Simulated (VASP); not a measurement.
VASP runs on Al3Sc (L1_2) share one base input (PBE GGA, plane waves, VASP's PBE PAW potentials (set 64)) and change the settings named in each case.

File POSCAR:
```
Al3Sc
4.1820
  1.0000000000   0.0000000000   0.0000000000
  0.0000000000   1.0000000000   0.0000000000
  0.0000000000   0.0000000000   1.0000000000
Sc Al
1 3
Cart
  0.0000000000   0.0000000000   0.0000000000
  0.0000000000   0.5000000000   0.5000000000
  0.5000000000   0.0000000000   0.5000000000
  0.5000000000   0.5000000000   0.0000000000
```

INCAR:
```
LREAL = F   ! projection in real space or not
LMAXMIX = 4   ! l cut-off of mixed one-centre charges
PREC = Accurate
LCHARG = F
ALGO = Normal   ! blocked Davidson
NELM = 100   ! most electronic steps
LASPH = T
SYSTEM = Al3Sc
GGA = PE   ! PBE
LWAVE = F
ENCUT = 400
ISIF = 2   ! forces and stress, cell fixed
EDIFF = 1E-6
ISMEAR = 1   ! Methfessel-Paxton
SIGMA = 0.1
```

KPOINTS:
```
Automatic mesh
0
Gamma
7 7 7
0 0 0
```

POTCAR, in this order: Sc_sv Al (PBE.64 set). Program: vasp_std.

| change | E(σ→0) (eV/atom) | pressure (GPa) | −TS (eV) | irreducible k-points |
|---|---|---|---|---|
| base run | -4.8101 | -4.38 | -0.0011 | 20 |
| KPOINTS 3×3×3 Γ-centred mesh | -4.7662 | -4.29 | -0.0064 | 4 |
| KPOINTS 4×4×4 Γ-centred mesh | (withheld) | (withheld) | (withheld) | 10 |
| KPOINTS 9×9×9 Γ-centred mesh | -4.8081 | -4.28 | -0.0046 | 35 |
| KPOINTS 10×10×10 Γ-centred mesh | -4.8103 | -4.31 | -0.0005 | 56 |
| KPOINTS 13×13×13 Γ-centred mesh | -4.8112 | -4.30 | 0.0008 | 84 |

**Question.** Some entries are withheld; supply them.

**Answer.** 
- KPOINTS 4×4×4 Γ-centred mesh, E(σ→0) (eV/atom): -4.7793
- KPOINTS 4×4×4 Γ-centred mesh, pressure (GPa): -3.74
- KPOINTS 4×4×4 Γ-centred mesh, −TS (eV): -0.0094

Left out are runs that ran out of time, are held back, or changed the cell or the kind of run, fixed moments of cells without a moment, rows past the twelfth, gaps on odd meshes, pressures of charged cells and columns that move by less than the noise.

The compound is Al3Sc in the L1_2 structure. The cell was not relaxed at this level.
